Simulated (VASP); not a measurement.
**Nb2SnC with r2SCAN: from relaxation to properties**

Wanted: the relaxed cell of Nb2SnC and its properties. The steps: relaxing cell and atoms (r2SCAN), second relaxation, single point with fields (r2SCAN), band structure (r2SCAN), total and projected DOS (r2SCAN), optical spectrum (r2SCAN) and electric field gradients (r2SCAN). The start is a computed cell from the Materials Project.

Main program and level: VASP 6.6.1; r2SCAN; plane waves and PAW (Nb_sv, Sn_d, C).

**1. Starting point**

Before any relaxation, the start is as follows. It takes space group P6_3/mmc (No. 194, hexagonal). Conventional cell: a = 3.283 Å, b = 3.283 Å, c = 13.769 Å, α = 90.00°, β = 90.00°, γ = 120.00°. Nb has 3 C at 2.22 Å and 3 Nb at 2.98 Å and 3 Sn at 2.98 Å nearest. Sn has 6 Nb at 2.98 Å and 6 Sn at 3.28 Å nearest. Nearest to C lie 6 Nb at 2.22 Å. Farther neighbours are not listed.

Coordinates:

```cif
data_structure
_symmetry_space_group_name_H-M 'P 1'
_symmetry_Int_Tables_number 1
_cell_length_a 3.2832
_cell_length_b 3.2832
_cell_length_c 13.7686
_cell_angle_alpha 90.000
_cell_angle_beta 90.000
_cell_angle_gamma 120.000
_cell_volume 128.53
loop_
_atom_site_label
_atom_site_type_symbol
_atom_site_fract_x
_atom_site_fract_y
_atom_site_fract_z
_atom_site_occupancy
Nb1 Nb 0.33333 0.66667 0.08332 1
Nb2 Nb 0.33333 0.66667 0.41668 1
Nb3 Nb 0.66667 0.33333 0.58332 1
Nb4 Nb 0.66667 0.33333 0.91668 1
Sn5 Sn 0.33333 0.66667 0.75000 1
Sn6 Sn 0.66667 0.33333 0.25000 1
C7 C 0.00000 0.00000 0.00000 1
C8 C 0.00000 0.00000 0.50000 1
```

**2. Relaxing cell and atoms (r2SCAN)**

Properties are meant for the cell that this level of theory prefers, so cell and atoms are relaxed first (ISIF = 3) until forces and stress are small; EDIFFG sets the threshold. r2SCAN adds the kinetic-energy density, costs more than a GGA and is run with LASPH.

INCAR

```
SYSTEM = Nb2SnC
PREC = Accurate
ENCUT = 520
EDIFF = 1E-06
NELM = 100
ISMEAR = 0
SIGMA = 0.05
LREAL = .FALSE.
ALGO = Normal
METAGGA = R2SCAN
LASPH = .TRUE.
NBANDS = 54
LORBIT = 11
LWAVE = .FALSE.
LCHARG = .FALSE.
KPAR = 4
IBRION = 2
NSW = 60
ISIF = 3
EDIFFG = -0.01
```

POSCAR

```
Nb2SnC
1.0
    3.2832070688      0.0000000000      0.0000000000
   -1.6416035344      2.8433407275      0.0000000000
    0.0000000000      0.0000000000     13.7686115800
Nb Sn C
4 2 2
Direct
    0.3333333300      0.6666666700      0.0833157100
    0.3333333300      0.6666666700      0.4166842900
    0.6666666700      0.3333333300      0.5833157100
    0.6666666700      0.3333333300      0.9166842900
    0.3333333300      0.6666666700      0.7500000000
    0.6666666700      0.3333333300      0.2500000000
    0.0000000000      0.0000000000      0.0000000000
    0.0000000000      0.0000000000      0.5000000000
```

KPOINTS

```
Automatic mesh
0
Gamma
7 7 2
0 0 0
```

The projector-augmented-wave data sets are Nb_sv, Sn_d and C (PBE family, release 64).

Started as:

```bash
$ mpirun -np 4 vasp_std
```

The program printed:

```text
[banner, memory and clock lines left out]
running    4 mpi-ranks, on    1 nodes
 distrk:  each k-point on    1 cores,    4 groups
 distr:  one band on    1 cores,    1 groups

 POSCAR found type information on POSCAR NbSnC
 POSCAR found :  3 types and       8 ions
|                                                                             |
|               ----> ADVICE to this user running VASP <----                  |
|                                                                             |
|     You enforced a specific xc type in the INCAR file but a different       |
|     [... a line on the potential file left out ...]
|     I HOPE YOU KNOW WHAT YOU ARE DOING!                                     |
|                                                                             |

 LDA part: xc-table for (None), standard interpolation
 POSCAR, INCAR and KPOINTS ok, starting setup
 FFT: planning ... GRIDC
 FFT: planning ... GRID_SOFT
 FFT: planning ... GRID
 WAVECAR not read
 entering main loop
       N       E                     dE             d eps       ncg     rms          rms(c)
DAV:   1     0.129731691301E+04    0.12973E+04   -0.44256E+04  1802   0.229E+03
DAV:   2     0.380888056911E+02   -0.12592E+04   -0.12267E+04  1744   0.792E+02
DAV:   3    -0.184642704538E+03   -0.22273E+03   -0.21535E+03  2404   0.279E+02
DAV:   4    -0.208531229459E+03   -0.23889E+02   -0.23460E+02  2592   0.832E+01
DAV:   5    -0.210605003712E+03   -0.20738E+01   -0.20615E+01  3208   0.202E+01    0.244E+01
DAV:   6    -0.172018554792E+03    0.38586E+02   -0.48181E+01  2448   0.405E+01    0.560E+00
DAV:   7    -0.172631148703E+03   -0.61259E+00   -0.37200E+00  2360   0.889E+00    0.293E+00
DAV:   8    -0.172681124376E+03   -0.49976E-01   -0.47718E-01  2872   0.323E+00    0.106E+00
DAV:   9    -0.172688793767E+03   -0.76694E-02   -0.53915E-02  2528   0.117E+00    0.443E-01
DAV:  10    -0.172692130645E+03   -0.33369E-02   -0.16595E-02  2874   0.578E-01    0.159E-01
DAV:  11    -0.172692205252E+03   -0.74607E-04   -0.17971E-03  2696   0.213E-01    0.632E-02
DAV:  12    -0.172692252729E+03   -0.47477E-04   -0.18790E-04  2716   0.775E-02    0.166E-02
DAV:  13    -0.172692247332E+03    0.53971E-05   -0.21956E-05  2288   0.231E-02    0.616E-03
DAV:  14    -0.172692245917E+03    0.14157E-05   -0.41622E-06  1800   0.976E-03    0.212E-03
DAV:  15    -0.172692245310E+03    0.60649E-06   -0.35886E-07  1320   0.474E-03
   1 F= -.17269225E+03 E0= -.17269158E+03  d E =-.172692E+03
 curvature:   0.00 expect dE= 0.000E+00 dE for cont linesearch  0.000E+00
 trial: gam= 0.00000 g(F)=  0.147E-01 g(S)=  0.819E-01 ort = 0.000E+00 (trialstep = 0.100E+01)
 search vector abs. value=  0.967E-01
 bond charge predicted
       N       E                     dE             d eps       ncg     rms          rms(c)
DAV:   1    -0.173515416286E+03   -0.82317E+00   -0.36400E+01  2044   0.539E+01    0.715E+00
DAV:   2    -0.172834764946E+03    0.68065E+00   -0.36790E+00  2462   0.157E+01    0.306E+00
DAV:   3    -0.172636690333E+03    0.19807E+00   -0.70731E-01  2820   0.604E+00    0.114E+00
DAV:   4    -0.172633493043E+03    0.31973E-02   -0.12225E-01  2804   0.148E+00    0.441E-01
DAV:   5    -0.172635352072E+03   -0.18590E-02   -0.31327E-02  2864   0.992E-01    0.426E-01
DAV:   6    -0.172638931934E+03   -0.35799E-02   -0.89868E-03  3320   0.366E-01    0.135E-01
DAV:   7    -0.172639132028E+03   -0.20009E-03   -0.13277E-03  3008   0.184E-01    0.359E-02
DAV:   8    -0.172639099651E+03    0.32378E-04   -0.20400E-04  2514   0.722E-02    0.130E-02
DAV:   9    -0.172639094378E+03    0.52730E-05   -0.21365E-05  2848   0.230E-02    0.567E-03
DAV:  10    -0.172639091735E+03    0.26427E-05   -0.11197E-06  1338   0.783E-03    0.372E-03
DAV:  11    -0.172639090152E+03    0.15834E-05   -0.67791E-07  1176   0.608E-03    0.100E-03
DAV:  12    -0.172639089813E+03    0.33828E-06   -0.30055E-07  1146   0.390E-03
   2 F= -.17263909E+03 E0= -.17263829E+03  d E =0.531555E-01
[...]
3 F= -.17270834E+03 E0= -.17270772E+03  d E =-.160936E-01
[...]
4 F= -.17270834E+03 E0= -.17270773E+03  d E =-.160943E-01
 curvature:  -0.16 expect dE=-0.791E-04 dE for cont linesearch -0.144E-05
 ZBRENT: accuracy reached
 trial: gam= 0.01505 g(F)=  0.172E-03 g(S)=  0.337E-03 ort =-0.946E-03 (trialstep = 0.867E+00)
 search vector abs. value=  0.502E-03
 bond charge predicted
       N       E                     dE             d eps       ncg     rms          rms(c)
DAV:   1    -0.172708703282E+03   -0.36336E-03   -0.73112E-02  1950   0.199E+00    0.186E-01
DAV:   2    -0.172708775944E+03   -0.72663E-04   -0.81371E-03  2276   0.635E-01    0.966E-02
DAV:   3    -0.172708611217E+03    0.16473E-03   -0.57043E-04  2498   0.178E-01    0.406E-02
DAV:   4    -0.172708588267E+03    0.22950E-04   -0.10947E-04  2700   0.547E-02    0.154E-02
DAV:   5    -0.172708584988E+03    0.32782E-05   -0.14159E-05  2568   0.183E-02    0.900E-03
DAV:   6    -0.172708580950E+03    0.40382E-05   -0.28372E-06  1654   0.107E-02    0.178E-03
DAV:   7    -0.172708580669E+03    0.28118E-06   -0.74157E-07  1122   0.753E-03
   5 F= -.17270858E+03 E0= -.17270802E+03  d E =-.241026E-03
 trial-energy change:   -0.000241  1 .order   -0.000241   -0.000429   -0.000052
 step:   0.9870(harm=  0.9870)  dis= 0.00162  next Energy=  -172.708584 (dE=-0.244E-03)
 reached required accuracy - stopping structural energy minimisation
```

Wall time 6.2 min (4 MPI ranks of Intel Xeon Platinum 8488C (Sapphire Rapids), shared host); peak memory 1.2 GiB.

The logs omit lines about the potential files and the build; timing stands in the text.

OUTCAR, selected parts (step 2):

```text
ion  position               nearest neighbor table
   1  0.333  0.667  0.083-   7 2.22   7 2.22   7 2.22   4 2.98   4 2.98   4 2.98   6 2.98   6 2.98
                             6 2.98
   2  0.333  0.667  0.417-   8 2.22   8 2.22   8 2.22   3 2.98   3 2.98   3 2.98   6 2.98   6 2.98
                             6 2.98
   3  0.667  0.333  0.583-   8 2.22   8 2.22   8 2.22   2 2.98   2 2.98   2 2.98   5 2.98   5 2.98
                             5 2.98
   4  0.667  0.333  0.917-   7 2.22   7 2.22   7 2.22   1 2.98   1 2.98   1 2.98   5 2.98   5 2.98
                             5 2.98
   5  0.333  0.667  0.750-   3 2.98   4 2.98   3 2.98   4 2.98   3 2.98   4 2.98
   6  0.667  0.333  0.250-   1 2.98   2 2.98   1 2.98   2 2.98   1 2.98   2 2.98
   7  0.000  0.000  0.000-   1 2.22   4 2.22   4 2.22   1 2.22   4 2.22   1 2.22
   8  0.000  0.000  0.500-   2 2.22   3 2.22   3 2.22   2 2.22   3 2.22   2 2.22

  LATTYP: Found a hexagonal cell.
 ALAT       =     3.2832070688
 C/A-ratio  =     4.1936470321

 Subroutine GETGRP returns: Found 24 space group operations
 (whereof 12 operations were pure point group operations)

The static configuration has the point symmetry D_3d.
 The point group associated with its full space group is D_6h.

 Found     16 irreducible k-points:

   k-points           NKPTS =     16   k-points in BZ     NKDIM =     16   number of bands    NBANDS=     54

   dimension x,y,z NGX =    24 NGY =   24 NGZ =  108
   dimension x,y,z NGXF=    48 NGYF=   48 NGZF=  216

   ENCUT  =  520.0 eV  38.22 Ry    6.18 a.u.   6.10  6.10 25.60*2*pi/ulx,y,z

   NELECT =      88.0000    total number of electrons

 k-points in reciprocal lattice and weights: Automatic mesh
   0.00000000  0.00000000  0.00000000       0.010
   0.14285714  0.00000000  0.00000000       0.061
   0.28571429  0.00000000  0.00000000       0.061
   0.42857143  0.00000000  0.00000000       0.061
   0.14285714  0.14285714  0.00000000       0.061
   0.28571429  0.14285714  0.00000000       0.122
   0.42857143  0.14285714  0.00000000       0.061
   0.28571429  0.28571429  0.00000000       0.061
   0.00000000  0.00000000  0.50000000       0.010
[...]
0.42857143  0.14285714  0.50000000       0.061
   0.28571429  0.28571429  0.50000000       0.061

 average (electrostatic) potential at core
       1 -82.8221       2 -82.8221       3 -82.8221       4 -82.8221       5-101.0171
       6-101.0171       7 -45.4599       8 -45.4599

 E-fermi :  11.6017

 k-point     1 :       0.0000    0.0000    0.0000
  band No.  band energies     occupation
    ...
     40      10.6483      2.00000
     41      10.6671      2.00000
     42      10.6671      2.00000
     43      11.0130      2.00000
     44      11.2879      2.00000
     45      12.0638      0.00000
     46      12.0638      0.00000
     47      12.3531      0.00000
     48      12.3531      0.00000
     49      13.6130      0.00000
    ...

 k-point     2 :       0.1429    0.0000    0.0000
  band No.  band energies     occupation
    ...
     41      10.7654      2.00000
     42      10.8601      2.00000
     43      10.9495      2.00000
     44      11.1071      2.00000
     45      11.2757      2.00000
     46      11.9885      0.00000
     47      11.9886      0.00000
     48      12.3649      0.00000
     49      13.7093      0.00000
     50      13.7266      0.00000
    ...

 k-point     3 :       0.2857    0.0000    0.0000
  band No.  band energies     occupation
    ...
     39       8.8832      2.00000
     40       9.0303      2.00000
     41       9.3950      2.00000
     42       9.6609      2.00000
     43      11.2849      2.00000
     44      11.6897      0.01287
     45      11.7002      0.00533
     46      12.1514      0.00000
     47      12.6840      0.00000
     48      13.1048      0.00000
    ...

  Total        0.0506697      0.0506697      0.0046389     -0.0000000      0.0000000     -0.0000000
  in kB        0.6392350      0.6392350      0.0585228     -0.0000000      0.0000000     -0.0000000
  external PRESSURE =       0.4456642 kB  Pullay stress =       0.0000000 kB

  energy-cutoff  :      520.00
  volume of cell :      127.00
      direct lattice vectors                 reciprocal lattice vectors
     3.272817360 -0.000000000  0.000000000     0.305547145  0.176407726 -0.000000000
    -1.636408680  2.834342976 -0.000000000     0.000000000  0.352815453  0.000000000
     0.000000000 -0.000000000 13.690654254    -0.000000000  0.000000000  0.073042528

 POSITION                                       TOTAL-FORCE (eV/Angst)
 -----------------------------------------------------------------------------------
     -0.00000      1.88956      1.13492         0.000000     -0.000000      0.002494
     -0.00000      1.88956      5.71040         0.000000     -0.000000     -0.002494
      1.63641      0.94478      7.98025        -0.000000      0.000000      0.002494
      1.63641      0.94478     12.55573         0.000000      0.000000     -0.002494
     -0.00000      1.88956     10.26799         0.000000     -0.000000     -0.000000
      1.63641      0.94478      3.42266        -0.000000      0.000000     -0.000000
      3.27282     -0.00000      0.00000        -0.000000      0.000000     -0.000000
      3.27282     -0.00000      6.84533        -0.000000      0.000000     -0.000000
 -----------------------------------------------------------------------------------
    total drift:                               -0.000024      0.000014     -0.000000

  FREE ENERGIE OF THE ION-ELECTRON SYSTEM (eV)
  ---------------------------------------------------
  free  energy   TOTEN  =      -172.7085806691 eV

  energy  without entropy=     -172.7074630641  energy(sigma->0) =     -172.70802187

 reached required accuracy - stopping structural energy minimisation

 total charge
# of ion       s       p       d       tot
------------------------------------------
    1        2.157   6.033   2.466  10.656
    2        2.157   6.033   2.466  10.656
    3        2.157   6.033   2.466  10.656
    4        2.157   6.033   2.466  10.656
    5        1.138   1.332  10.012  12.482
    6        1.138   1.332  10.012  12.482
    7        0.895   1.523   0.000   2.418
    8        0.895   1.523   0.000   2.418
--------------------------------------------------
tot         12.692  29.843  29.887  72.422

[... 3 further parts left out ...]
```

The k-mesh is coarse for a metal. The PAW data sets were made with PBE, which is usual practice but a small mismatch for other functionals. The run keeps the 24 symmetry operations of its start, so it cannot find a distortion of lower symmetry.

Relaxation path:

| step | energy less that of the first step (eV) | largest force (eV/Å) | pressure (GPa) | volume (Å³) |
| --- | --- | --- | --- | --- |
| 1 | 0.0000 | 0.2764 | -2.63 | 128.53 |
| 2 | 0.0532 | 0.5127 | 6.10 | 123.69 |
| 3 | -0.0161 | 0.0348 | 0.05 | 126.93 |
| 4 | -0.0161 | 0.0298 | 0.10 | 126.90 |
| 5 | -0.0163 | 0.0025 | 0.04 | 127.00 |

```
conventional cell, symmetrised  before   after  change
                         a (Å)   3.283   3.273  -0.3 %
                         b (Å)   3.283   3.273  -0.3 %
                         c (Å)  13.769  13.691  -0.6 %
              volume (Å³/atom)   16.07   15.87  -1.2 %
```

The relaxed structure:

```cif
data_structure
_symmetry_space_group_name_H-M 'P 1'
_symmetry_Int_Tables_number 1
_cell_length_a 3.2728
_cell_length_b 3.2728
_cell_length_c 13.6907
_cell_angle_alpha 90.000
_cell_angle_beta 90.000
_cell_angle_gamma 120.000
_cell_volume 127.00
loop_
_atom_site_label
_atom_site_type_symbol
_atom_site_fract_x
_atom_site_fract_y
_atom_site_fract_z
_atom_site_occupancy
Nb1 Nb 0.33333 0.66667 0.08290 1
Nb2 Nb 0.33333 0.66667 0.41710 1
Nb3 Nb 0.66667 0.33333 0.58290 1
Nb4 Nb 0.66667 0.33333 0.91710 1
Sn5 Sn 0.33333 0.66667 0.75000 1
Sn6 Sn 0.66667 0.33333 0.25000 1
C7 C 0.00000 0.00000 0.00000 1
C8 C 0.00000 0.00000 0.50000 1
```

This step gave:

```
electrons                       : 88
bands                           : 54
irreducible k-points            : 16
symmetry operations             : 24
free energy (TOTEN)             : -172.7086 eV
energy at zero smearing         : -172.7080 eV
Fermi energy                    : 11.60 eV
pressure                        : 0.04457 GPa
metallic                        : yes
SCF cycles over all ionic steps : 52
```

It ends with a largest force of 0.002 eV/Å and a pressure of 0.04 GPa.

[end of part 1 of 4]

[Lines on the potential files, build, host, timing and source positions are cut from VASP's logs without a mark.]

[Logs are printed without paths, hosts, clocks, repeated set-up lines and the standing remarks that a program may print on its own settings, such as how far it seeks lower states.]

[Hosts, paths, dates, database ids (printed as entryN), source tags and the programs' standing remarks are cut or masked in the printed files.]

[A measured line is paired with the nearest computed mode of its activity, which favours agreement.]

[In band tables of VASP the shares of atoms and orbitals are scaled to a sum of 1 inside the atoms' spheres.]
